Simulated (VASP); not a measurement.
```xyz
3
Lattice="4.0727 0.0000 0.0000 -2.0364 3.5271 0.0000 0.0000 0.0000 7.0438" Properties=species:S:1:pos:R:3 pbc="T T T"
V      0.0000     0.0000     0.0000
I      2.0364     1.1757     5.4719
I      0.0000     2.3514     1.5719
```

The numbers are results of LDA (Ceperley-Alder, Perdew-Zunger), VASP's LDA PAW potentials (set 64) (plane waves; VASP), not measurements. Numerical set-up: 300 eV cut-off, 6×6×3 Γ-centred mesh, Fermi-Dirac smearing of 0.020 eV, potentials V_sv I.

At this cut-off the stress carries a Pulay error, which pulls relaxed volumes low. Energy and stress use the plane-wave basis of the starting cell. The run has a spin-polarised start. With one V per cell, the V moments can only order ferromagnetically; antiferromagnetic order, which VI2 takes at low temperature, wasn't tried.

### Question
The ions, cell shape and volume are relaxed. What does this cell relax into?

### Answer

```xyz
3
Lattice="3.9870 0.0000 0.0000 -1.9935 3.4528 0.0000 0.0000 0.0000 6.3155" Properties=species:S:1:pos:R:3 pbc="T T T"
V      0.0000     0.0000     0.0000
I      1.9935     1.1509     4.7991
I      0.0000     2.3019     1.5164
```
Space group P-3m1 (164), at a tolerance of 0.03 Å. The cell ends with 3.00 μB, on the sites 2.57 -0.02 -0.02 μB.

### Question
How do energy and volume change from the first to the last step?

### Answer
The energy (σ→0) changes by -37.9 meV/atom and the volume by -14.1 %, in 11 ionic steps.

The structure comes from a computed database's VI2 entry (P-3m1); how it stands against other phases isn't given here. This run relaxes it. Symmetry was kept, so distortions that lower it aren't found. The run is one of a series of settings (EDIFFG = -0.01, IBRION = 2, ISIF = 3, NSW = 50 against the base run), some of them coarse on purpose.
